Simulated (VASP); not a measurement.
Enthalpies of ZnS started in several structure types, each of which keeps its space group, in meV/atom over the zinc blende form. Calculation: PBEsol GGA, VASP's PBE PAW potentials (set 64) (plane waves; VASP).

| P (GPa) | zinc blende | wurtzite | NiAs type |
|---|---|---|---|
| 0 | 0 | 3 | 295 |
| 5 | 0 | 3 | 200 |
| 10 | 0 | 3 | 115 |
| 20 | 0 | 3 | -41 |
| 30 | 0 | 3 | -180 |
| 45 | 0 | 0 | -368 |

**Question.** Which of these forms is stable at each pressure?

**Answer.** The zinc blende form is lowest at zero pressure; NiAs type takes over from zinc blende near 17 GPa (by linear interpolation, static lattice, among these forms alone).

Structures that changed their space group on the way, and pressures that one of them lacks, are left out. The rock salt form, which ZnS takes under pressure in experiment, is not in this table, so the crossing with NiAs type is not the real transition.
